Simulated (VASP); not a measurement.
Data:

```xyz
4
Lattice="1.9221 -3.3292 0.0000 1.9221 3.3292 0.0000 0.0000 0.0000 5.2097" Properties=species:S:1:pos:R:3 pbc="T T T"
Mn     0.0000     0.0000     2.6048
Mn     0.0000     0.0000     0.0000
Sb     1.9221     1.1097     1.3024
Sb     1.9221    -1.1097     3.9073
```
Starting moments (μB, in the order of the record's atoms Mn Mn Sb Sb): 2.1 2.1 -0.1 -0.1.

All values below come from LDA (Ceperley-Alder, Perdew-Zunger), VASP's LDA PAW potentials (set 64) (plane waves; VASP). Settings: 500 eV cut-off, 9×9×6 Γ-centred mesh, first-order Methfessel-Paxton smearing of 0.10 eV, potentials Mn_pv Sb.

Energy and stress use the plane-wave basis of the starting cell.

Task: The ions, cell shape and volume at an external pressure of 10.0 GPa are relaxed. Give the cell that the relaxation ends in.

Result: 
```xyz
4
Lattice="1.9009 -3.2924 0.0000 1.9009 3.2924 0.0000 0.0000 0.0000 5.1393" Properties=species:S:1:pos:R:3 pbc="T T T"
Mn     1.9009     3.2924     2.5697
Mn     1.9009     3.2924     5.1393
Sb     1.9009     1.0975     1.2848
Sb     1.9009    -1.0975     3.8545
```
Space group P6_3/mmc (194), at a tolerance of 0.03 Å. The cell ends with 3.32 μB, on the sites 1.68 1.68 -0.07 -0.07 μB.

Task: How do energy and volume change from the first to the last step?

Result: The energy (σ→0) changes by +25.1 meV/atom and the volume by -3.5 %, in 6 ionic steps.

The compound is MnSb in the NiAs type structure. This run relaxes it under an external pressure of 10 GPa, from a cell that is already compressed (about 5 GPa at the first step), so the changes aren't those from zero pressure. Symmetry was kept, so distortions that lower it aren't found.
